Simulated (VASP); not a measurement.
These are RPBE GGA, VASP's PBE PAW potentials (set 64) (plane waves; VASP) values and carry that method's errors.

A VASP calculation is set up with these files.

### KPOINTS
```
k-points along high-symmetry lines
10
Line-mode
Reciprocal
  0.000000   0.000000   0.000000 ! GAMMA
 -0.000000   0.500000   0.000000 ! M

 -0.000000   0.500000   0.000000 ! M
 -0.333333   0.666667   0.000000 ! K

 -0.333333   0.666667   0.000000 ! K
  0.000000   0.000000   0.000000 ! GAMMA

  0.000000   0.000000   0.000000 ! GAMMA
  0.000000   0.000000   0.500000 ! A

  0.000000   0.000000   0.500000 ! A
 -0.000000   0.500000   0.500000 ! L

 -0.000000   0.500000   0.500000 ! L
 -0.333333   0.666667   0.500000 ! H

 -0.333333   0.666667   0.500000 ! H
  0.000000   0.000000   0.500000 ! A

 -0.000000   0.500000   0.500000 ! L
 -0.000000   0.500000   0.000000 ! M

 -0.333333   0.666667   0.500000 ! H
 -0.333333   0.666667   0.000000 ! K
```

### INCAR
```
# general
SYSTEM =Ti
PREC   =Accurate
ENCUT  =520   # plane-wave cut-off (eV)
LREAL  =.FALSE.
LASPH  =.TRUE.
ICHARG =11   # fixed density

# electronic loop
EDIFF  =1E-7   # SCF stop (eV)
NELM   =100
ALGO   =Normal   # blocked Davidson
LMAXMIX=4

# smearing
ISMEAR =0   # Gaussian
SIGMA  =0.05

# functional
GGA    =RP

# output
LWAVE  =.FALSE.
LCHARG =.FALSE.
LORBIT =11   # lm-projected
```

POSCAR:
```
Ti
1
    1.4817506398    -2.5664674520     0.0000000000
    1.4817506398     2.5664674520     0.0000000000
    0.0000000000     0.0000000000     4.6924672914
Ti
2
Direct
  0.3333330000   0.6666670000   0.2500000000
  0.6666670000   0.3333330000   0.7500000000
```

POTCAR, in this order: Ti_sv (PBE.64 set). Program: vasp_std. Read from the step before: CHGCAR.

The run wrote:

File OUTCAR:
```
 ion  position               nearest neighbor table
   1  0.333  0.667  0.250-   2 2.90   2 2.90   2 2.90   2 2.90   2 2.90   2 2.90
   2  0.667  0.333  0.750-   1 2.90   1 2.90   1 2.90   1 2.90   1 2.90   1 2.90
  LATTYP: Found a hexagonal cell.
 ALAT       =     2.9635013313
 C/A-ratio  =     1.5834200045
 Subroutine PRICEL returns:
 Original cell was already a primitive cell.
 Subroutine GETGRP returns: Found 24 space group operations
The static configuration has the point symmetry D_3d.
 The point group associated with its full space group is D_6h.
The dynamic configuration has the point symmetry D_3d.
 Subroutine INISYM returns: Found 24 space group operations
   k-points           NKPTS =     90   k-points in BZ     NKDIM =     90   number of bands    NBANDS=     16
   number of dos      NEDOS =    301   number of ions     NIONS =      2
   total plane-waves  NPLWV =  20736
   dimension x,y,z NGX =    24 NGY =   24 NGZ =   36
   dimension x,y,z NGXF=    48 NGYF=   48 NGZF=   72
   ions per type =               2
   PREC   = accura    normal or accurate (medium, high low for compatibility)
   ISTART =      0    job   : 0-new  1-cont  2-samecut
   ICHARG =     11    charge: 1-file 2-atom 10-const
   ISPIN  =      1    spin polarized calculation?
   LNONCOLLINEAR =      F non collinear calculations
   LSORBIT =      F    spin-orbit coupling
   INIWAV =      1    electr: 0-lowe 1-rand  2-diag
   ENCUT  =  520.0 eV  38.22 Ry    6.18 a.u.   5.51  5.51  8.72*2*pi/ulx,y,z
   NELM   =    100;   NELMIN=  2; NELMDL= -5     # of ELM steps
   EDIFF  = 0.1E-06   stopping-criterion for ELM
   LREAL  =      F    real-space projection
   NLSPLINE    = F    spline interpolate recip. space projectors
   LMAXMIX     =    4 max onsite mixed and CHGCAR
   VOSKOWN=      0    Vosko Wilk Nusair interpolation
   EDIFFG = 0.1E-05   stopping-criterion for IOM
   NSW    =      0    number of steps for IOM
   NBLOCK =      1;   KBLOCK =      1    inner block; outer block
   IBRION =     -1    ionic relax: 0-MD 1-quasi-New 2-CG
   NFREE  =      0    steps in history (QN), initial steepest desc. (CG)
   ISIF   =      2    stress and relaxation
   ISYM   =      2    0-nonsym 1-usesym 2-fastsym
   TEIN   =    0.0    initial temperature
   TEBEG  =    0.0;   TEEND  =   0.0 temperature during run
   SMASS  =  -3.00    Nose mass-parameter (am)
   PSTRESS=    0.0 pullay stress
   NELECT =      24.0000    total number of electrons
   EFERMI =   0.00;   METHOD = LEGACY
   ISMEAR =     0;   SIGMA  =   0.05  broadening in eV -4-tet -1-fermi 0-gaus
   IALGO  =     38    algorithm
   LDIAG  =      T    sub-space diagonalisation (order eigenvalues)
   IMIX   =      4    mixing-type and parameters
     AMIX     =   0.40;   BMIX     =  1.00
     AMIX_MAG =   1.60;   BMIX_MAG =  1.00
     AMIN     =   0.10
   GGA     = RP    functional components
   VOSKOWN =     0    Vosko Wilk Nusair interpolation
   LHFCALC =     F    Hartree Fock is set to
   LHFONE  =     F    Hartree Fock one center treatment
   AEXX    =    0.0000 exact exchange contribution
   IVDW    =     0    specifies the selected vdW correction
   LEPSILON=     F    determine dielectric tensor
   LRPA    =     F    only Hartree local field effects (RPA)
  energy-cutoff  :      520.00
  volume of cell :       35.69
      direct lattice vectors                 reciprocal lattice vectors
     1.481750640 -2.566467452  0.000000000     0.337438694 -0.194820316  0.000000000
     1.481750640  2.566467452  0.000000000     0.337438694  0.194820316  0.000000000
     0.000000000  0.000000000  4.692467291     0.000000000  0.000000000  0.213107506
 k-point     1 :   0.0000 0.0000 0.0000  plane waves:     977
 k-point     2 :   0.0000 0.0556 0.0000  plane waves:     969
 k-point     3 :   0.0000 0.1111 0.0000  plane waves:     969
 k-point     4 :   0.0000 0.1667 0.0000  plane waves:     975
 k-point     5 :   0.0000 0.2222 0.0000  plane waves:     973
 k-point     6 :   0.0000 0.2778 0.0000  plane waves:     966
 k-point     7 :   0.0000 0.3333 0.0000  plane waves:     960
 k-point     8 :   0.0000 0.3889 0.0000  plane waves:     966
...
```

File OSZICAR:
```
       N       E                     dE             d eps       ncg     rms          rms(c)
DAV:   1     0.255725743616E+03    0.25573E+03   -0.13924E+04  2880   0.189E+03
DAV:   2     0.158164197308E+02   -0.23991E+03   -0.23849E+03  3016   0.499E+02
DAV:   3    -0.134117343452E+02   -0.29228E+02   -0.28735E+02  5656   0.137E+02
DAV:   4    -0.148615798515E+02   -0.14498E+01   -0.14498E+01  3024   0.322E+01
DAV:   5    -0.149569600347E+02   -0.95380E-01   -0.95380E-01  4712   0.543E+00
DAV:   6    -0.149576405399E+02   -0.68051E-03   -0.68051E-03  3088   0.585E-01
DAV:   7    -0.149576643214E+02   -0.23782E-04   -0.23781E-04  4888   0.971E-02
DAV:   8    -0.149576645338E+02   -0.21234E-06   -0.21234E-06  3192   0.860E-03
DAV:   9    -0.149576645432E+02   -0.94560E-08   -0.87103E-08  3080   0.150E-03
   1 F= -.14957665E+02 E0= -.14955719E+02  d E =-.389148E-02
```

### OUTCAR
```
 val. band max:        8.2228466645   @ k =  -0.3333   0.6667   0.2222

 cond. band min:       8.2504719851   @ k =   0.0000   0.0000   0.5000



 k-point     1 :       0.0000    0.0000    0.0000
  band No.  band energies     occupation
      1     -48.8844      2.00000
      2     -48.7635      2.00000
      3     -25.3726      2.00000
      4     -24.7812      2.00000
      5     -24.7812      2.00000
      6     -24.7300      2.00000
      7     -24.6892      2.00000
      8     -24.6892      2.00000
      9       2.0024      2.00000
     10       5.5425      2.00000
     11       8.8367      0.00000
     12       8.9378      0.00000
     13       8.9378      0.00000
     14       9.0378      0.00000
     15       9.4160      0.00000
     16       9.4160      0.00000

 k-point     2 :       0.0000    0.0556    0.0000
  band No.  band energies     occupation
      1     -48.8817      2.00000
      2     -48.7624      2.00000
      3     -25.3665      2.00000
      4     -24.7938      2.00000
      5     -24.7855      2.00000
      6     -24.7326      2.00000
      7     -24.7024      2.00000
      8     -24.6909      2.00000
      9       2.0873      2.00000
     10       5.6097      2.00000
     11       8.6763      0.00000
     12       8.7540      0.00000
     13       8.9968      0.00000
     14       9.1864      0.00000
     15       9.3734      0.00000
     16       9.4684      0.00000

 k-point     3 :       0.0000    0.1111    0.0000
  band No.  band energies     occupation
      1     -48.8738      2.00000
      2     -48.7594      2.00000
      3     -25.3484      2.00000
      4     -24.8303      2.00000
      5     -24.7975      2.00000
      6     -24.7405      2.00000
      7     -24.7400      2.00000
      8     -24.6958      2.00000
      9       2.3374      2.00000
     10       5.8000      2.00000
     11       8.3010      0.07038
     12       8.4805      0.00000
     13       9.1704      0.00000
     14       9.2303      0.00000
...
```

The density is held fixed in this step, so its total energy and stress have no physical meaning.

The crystal is Ti in the hcp structure, a metal: the "val. band max" and "cond. band min" lines only give the levels on either side of the Fermi level that this run fits to its line k-points, not a band gap. The metal's true Fermi level, and so its occupations, must come from the run on a full k-mesh. It was relaxed first.
